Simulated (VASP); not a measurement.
OSZICAR of a VASP run on RuAl (CsCl type):

### OSZICAR
```
       N       E                     dE             d eps       ncg     rms          rms(c)
DAV:   1     0.891661915383E+02    0.89166E+02   -0.83175E+03  5296   0.108E+03
DAV:   2    -0.131221064568E+02   -0.10229E+03   -0.98417E+02  5460   0.306E+02
DAV:   3    -0.148594143552E+02   -0.17373E+01   -0.17035E+01  5836   0.410E+01
DAV:   4    -0.148772375068E+02   -0.17823E-01   -0.17818E-01  5764   0.416E+00
DAV:   5    -0.148776642084E+02   -0.42670E-03   -0.42669E-03  6116   0.559E-01    0.123E+01
DAV:   6    -0.142756440276E+02    0.60202E+00   -0.36531E+00  5212   0.219E+01    0.240E+00
DAV:   7    -0.141991669749E+02    0.76477E-01   -0.30864E-01  5216   0.651E+00    0.211E+00
DAV:   8    -0.141830552611E+02    0.16112E-01   -0.24588E-02  5564   0.174E+00    0.223E-01
DAV:   9    -0.141826164299E+02    0.43883E-03   -0.12593E-03  5524   0.389E-01    0.139E-01
DAV:  10    -0.141826004582E+02    0.15972E-04   -0.10020E-04  5696   0.108E-01    0.221E-02
DAV:  11    -0.141825987348E+02    0.17234E-05   -0.13237E-05  5580   0.478E-02    0.151E-02
DAV:  12    -0.141825985836E+02    0.15116E-06   -0.47547E-07  3008   0.875E-03
   1 F= -.14182599E+02 E0= -.14182299E+02  d E =-.141826E+02
       N       E                     dE             d eps       ncg     rms          rms(c)
DAV:   1    -0.141372470521E+02    0.45352E-01   -0.19065E+01  5456   0.894E+01    0.668E-01
DAV:   2    -0.142469444875E+02   -0.10970E+00   -0.11281E+00  4936   0.128E+01    0.342E-01
DAV:   3    -0.142464160343E+02    0.52845E-03   -0.86603E-03  6712   0.883E-01    0.212E-01
DAV:   4    -0.142459939814E+02    0.42205E-03   -0.13173E-03  5392   0.319E-01    0.603E-02
DAV:   5    -0.142460078079E+02   -0.13826E-04   -0.68793E-05  5860   0.885E-02    0.255E-02
DAV:   6    -0.142460118010E+02   -0.39931E-05   -0.53839E-06  5440   0.292E-02    0.139E-02
DAV:   7    -0.142460131584E+02   -0.13574E-05   -0.13628E-06  2684   0.150E-02    0.177E-03
DAV:   8    -0.142460131413E+02    0.17078E-07   -0.15513E-07  2504   0.663E-03
   2 F= -.14246013E+02 E0= -.14245629E+02  d E =-.634146E-01
       N       E                     dE             d eps       ncg     rms          rms(c)
DAV:   1    -0.142402740453E+02    0.57391E-02   -0.17242E+00  5368   0.270E+01    0.185E-01
DAV:   2    -0.142497326132E+02   -0.94586E-02   -0.97082E-02  4956   0.379E+00    0.956E-02
DAV:   3    -0.142496689559E+02    0.63657E-04   -0.64585E-04  6048   0.252E-01    0.566E-02
DAV:   4    -0.142496306180E+02    0.38338E-04   -0.12801E-04  5456   0.103E-01    0.110E-02
DAV:   5    -0.142496318153E+02   -0.11973E-05   -0.43711E-06  5404   0.207E-02    0.589E-03
DAV:   6    -0.142496321224E+02   -0.30709E-06   -0.32161E-07  2616   0.760E-03
   3 F= -.14249632E+02 E0= -.14249246E+02  d E =-.670335E-01
       N       E                     dE             d eps       ncg     rms          rms(c)
DAV:   1    -0.142495395852E+02    0.92230E-04   -0.12869E-02  5332   0.234E+00    0.160E-02
DAV:   2    -0.142496103747E+02   -0.70790E-04   -0.72579E-04  4956   0.329E-01    0.825E-03
DAV:   3    -0.142496099045E+02    0.47028E-06   -0.47703E-06  5960   0.218E-02
   4 F= -.14249610E+02 E0= -.14249224E+02  d E =-.670113E-01
       N       E                     dE             d eps       ncg     rms          rms(c)
DAV:   1    -0.142495808121E+02    0.29563E-04   -0.11696E-02  5296   0.223E+00    0.148E-02
DAV:   2    -0.142496457140E+02   -0.64902E-04   -0.66501E-04  4960   0.316E-01    0.772E-03
DAV:   3    -0.142496452407E+02    0.47331E-06   -0.43747E-06  5932   0.210E-02
   5 F= -.14249645E+02 E0= -.14249259E+02  d E =-.353362E-04
```

Question: Which electronic solver shows in the log?

Answer: It is blocked Davidson (ALGO = Normal, or the opening steps of other solvers). The INCAR had ALGO = Normal.

Question: Can the final energy be trusted as converged?

Answer: Self-consistency was reached. It stopped with EDIFF = 1E-6, NELM = 100, NSW = 40 and EDIFFG = -0.01 after 5 ionic steps (PBE GGA, plane waves, VASP's PBE PAW potentials (set 64)).

The compound is RuAl in the CsCl type structure. In the starting cell atoms are displaced from their ideal sites. This run relaxes the ions in a fixed cell. Symmetry was kept, so distortions that lower it aren't found. The electron count is odd and the run is not spin-polarised, which forces a metal.
